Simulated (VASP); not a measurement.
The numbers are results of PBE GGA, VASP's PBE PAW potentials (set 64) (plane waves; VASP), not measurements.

The input files of a VASP run:

**INCAR**
```
# general
SYSTEM  = SrF2
PREC    = Accurate
ENCUT   = 460
LREAL   = .False.
LASPH   = .True.

# electronic loop
EDIFF   = 1E-6
NELM    = 100
ALGO    = Normal
LMAXMIX = 4

# smearing
ISMEAR  = 0
SIGMA   = 0.05

# functional
GGA     = PE

# ions
ISIF    = 2

# output
LWAVE   = .False.
LCHARG  = .False.
```

KPOINTS:
```
kpoints
0
Gamma
 8 8 8
0.5 0.5 0.5
```

POSCAR:
```
SrF2
1
    0.0000000000     2.9320470000     2.9320470000
    2.9320470000     0.0000000000     2.9320470000
    2.9320470000     2.9320470000     0.0000000000
Sr F
1 2
Direct
  0.0000000000   0.0000000000   0.0000000000
  0.7500000000   0.7500000000   0.7500000000
  0.2500000000   0.2500000000   0.2500000000
```

POTCAR, in this order: Sr_sv F (PBE.64 set). Program: vasp_std.

What will the output report for the number of irreducible k-points (NKPTS), largest plane-wave count, number of space-group operations, FFT grid (NGX, NGY, NGZ)?

```
Quantity                                       Value
--------------------------------------  ------------
number of irreducible k-points (NKPTS)            60
largest plane-wave count                        1143
number of space-group operations                  48
FFT grid (NGX, NGY, NGZ)                30 × 30 × 30
```

The structure comes from a computed database's SrF2 entry; how it stands against other phases isn't given here. The cell was not relaxed at this level. The run is one of a series of settings (ENCUT = 460 against the base run), some of them coarse on purpose.
